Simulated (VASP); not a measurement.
Input for VASP

File POSCAR:
```
TlCl
1
    3.9168000000     0.0000000000     0.0000000000
    0.0000000000     3.9168000000     0.0000000000
    0.0000000000     0.0000000000     3.9168000000
Tl Cl
1 1
Direct
  0.0000000000   0.0000000000   0.0000000000
  0.5000000000   0.5000000000   0.5000000000
```

File KPOINTS:
```
Automatic mesh
0
Gamma
5 5 5
0 0 0
```

INCAR:
```
SYSTEM = TlCl
PREC = Accurate
ENCUT = 400
EDIFF = 1E-6
NELM = 100
ALGO = Normal
LREAL = .FALSE.
LASPH = .TRUE.
ISMEAR = 0
SIGMA = 0.05
GGA = PE
LMAXMIX = 4
LWAVE = .FALSE.
LCHARG = .FALSE.
ISIF = 2
ISPIN = 2
MAGMOM = 1.0 1.0 1.0 1.0
```

POTCAR, in this order: Tl_d Cl (PBE.64 set). Program: vasp_std.

**Question.** One choice in this input is risky. Which, and does it do harm here?

**Answer.** The risk: MAGMOM holds more values than there are atoms. Here it does no harm: the run (PBE GGA, plane waves, VASP's PBE PAW potentials (set 64)) converges to the same energy and pressure as with the safe setting.
File OSZICAR:
```
       N       E                     dE             d eps       ncg     rms          rms(c)
DAV:   1     0.850153875559E+02    0.85015E+02   -0.88769E+03   632   0.948E+02
DAV:   2    -0.292319290089E+01   -0.87939E+02   -0.84684E+02   768   0.217E+02
DAV:   3    -0.610835753044E+01   -0.31852E+01   -0.31808E+01   663   0.379E+01
DAV:   4    -0.613044795504E+01   -0.22090E-01   -0.22089E-01   775   0.383E+00
DAV:   5    -0.613075380933E+01   -0.30585E-03   -0.30585E-03   740   0.420E-01    0.602E+00
DAV:   6    -0.603653237060E+01    0.94221E-01   -0.90794E-01   663   0.515E+00    0.249E+00
DAV:   7    -0.602029080107E+01    0.16242E-01   -0.17108E-01   670   0.211E+00    0.154E+00
DAV:   8    -0.601647947498E+01    0.38113E-02   -0.17761E-02   712   0.820E-01    0.811E-01
DAV:   9    -0.601555766221E+01    0.92181E-03   -0.51725E-03   705   0.544E-01    0.322E-01
DAV:  10    -0.601525591062E+01    0.30175E-03   -0.68415E-04   712   0.193E-01    0.106E-01
DAV:  11    -0.601535759644E+01   -0.10169E-03   -0.10472E-04   677   0.705E-02    0.597E-02
DAV:  12    -0.601542958117E+01   -0.71985E-04   -0.65380E-05   670   0.596E-02    0.299E-02
DAV:  13    -0.601542980086E+01   -0.21968E-06   -0.27177E-06   754   0.127E-02
   1 F= -.60154298E+01 E0= -.60154298E+01  d E =-.135943E-17  mag=    -0.0000
```

The compound is TlCl in the CsCl type structure. The cell was not relaxed at this level.
